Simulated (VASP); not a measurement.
Elastic constants (GPa) of a crystal from PBEsol GGA, VASP's PBE PAW potentials (set 64) (VASP):

```csv
,xx,yy,zz,yz,xz,xy
xx,101.9,17.9,3.9,-1.4,0.0,0.0
yy,17.9,101.9,3.9,1.4,0.0,0.0
zz,3.9,3.9,26.5,0.0,0.0,0.0
yz,-1.4,1.4,0.0,8.3,0.0,0.0
xz,0.0,0.0,0.0,0.0,8.3,-1.4
xy,0.0,0.0,0.0,0.0,-1.4,42.0
```

Without a dispersion term in the relaxation, distances and binding between the weakly bound layers, chains or molecules are unreliable, and so is what depends on them.

**Question.** Work out the Voigt, Reuss and Hill moduli, Young's modulus and Poisson's ratio.

**Answer.** All eigenvalues are positive (smallest 8.2 GPa), so the crystal is stable. K_V = (C11+C22+C33+2(C12+C13+C23))/9 = (230.3 + 2×25.7)/9 = 31.3 GPa; G_V = (230.3 − 25.7 + 3×58.6)/15 = 25.4 GPa. From the compliances, K_R = 20.0 GPa and G_R = 14.3 GPa. Hill: K = 25.7 GPa, G = 19.8 GPa, E = 9KG/(3K+G) = 47.3 GPa, ν = (3K−2G)/(2(3K+G)) = 0.193. K/G = 1.29, below Pugh's 1.75; universal anisotropy A^U = 4.44.

**Question.** With a density of 5.58 g/cm³, what are the mean sound speeds?

**Answer.** v_l = √((K+4G/3)/ρ) = 3.05 km/s and v_t = √(G/ρ) = 1.88 km/s. The crystal is ZrSe₂ (space group P-3m1), trigonal.

The structure comes from a measured ZrSe2 entry (P-3m1) of the Crystallography Open Database, whose conditions weren't checked. It was relaxed first.
